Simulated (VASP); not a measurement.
A convergence study with VASP on Rh (fcc): a few settings are varied, all else stays as given below, so the limit is that of these other settings. The cell's lengths are 1 % over those of the tabulated start, so it is off equilibrium.

```
Rh
1.0
    0.00000     1.91900     1.91900
    1.91900     0.00000     1.91900
    1.91900     1.91900     0.00000
Rh
1
Direct
  0.00000   0.00000   0.00000
```

Computed with PBE GGA, VASP's PBE PAW potentials (set 64) (plane waves; VASP). The last row used: ADDGRID = .TRUE., 500 eV cut-off, 18×18×18 Γ-centred mesh, first-order Methfessel-Paxton smearing of 0.10 eV, potentials Rh_pv.

```
setting                                         E (eV/atom)  pressure (GPa)  plane waves
----------------------------------------------  -----------  --------------  -----------
ADDGRID = unset, ENCUT = 200, PREC = Low            -6.7678         -133.16          100
ADDGRID = unset, ENCUT = 200, PREC = Normal         -6.7669         -133.18          100
ADDGRID = .TRUE., ENCUT = 200, PREC = Normal        -6.7669               …          100
ADDGRID = .TRUE., ENCUT = 200, PREC = Accurate      -6.7707         -133.15          100
ADDGRID = unset, ENCUT = 300, PREC = Low            -7.2644           -2.03          175
ADDGRID = unset, ENCUT = 300, PREC = Normal         -7.2633               …          175
ADDGRID = .TRUE., ENCUT = 300, PREC = Normal        -7.2633           -2.05          175
ADDGRID = .TRUE., ENCUT = 300, PREC = Accurate      -7.2633           -2.05          175
ADDGRID = unset, ENCUT = 400, PREC = Low            -7.2572           -2.87          271
ADDGRID = unset, ENCUT = 400, PREC = Normal         -7.2560           -2.91          271
ADDGRID = .TRUE., ENCUT = 400, PREC = Normal        -7.2560           -2.90          271
ADDGRID = .TRUE., ENCUT = 400, PREC = Accurate      -7.2561           -2.90          271
ADDGRID = unset, ENCUT = 500, PREC = Low            -7.2579           -1.61          370
ADDGRID = unset, ENCUT = 500, PREC = Normal         -7.2576           -1.60          370
ADDGRID = .TRUE., ENCUT = 500, PREC = Normal        -7.2576           -1.60          370
ADDGRID = .TRUE., ENCUT = 500, PREC = Accurate      -7.2576           -1.60          370
```

Task: Complete the blanks.

Result: 
- ADDGRID = unset, ENCUT = 300, PREC = Normal, pressure (GPa): -2.06
- ADDGRID = .TRUE., ENCUT = 200, PREC = Normal, pressure (GPa): -133.17

Left out are rungs that failed or repeat a setting and relaxations that didn't move; long series are thinned to 24 rows.

The compound is Rh in the fcc structure. The cell was not relaxed at this level.
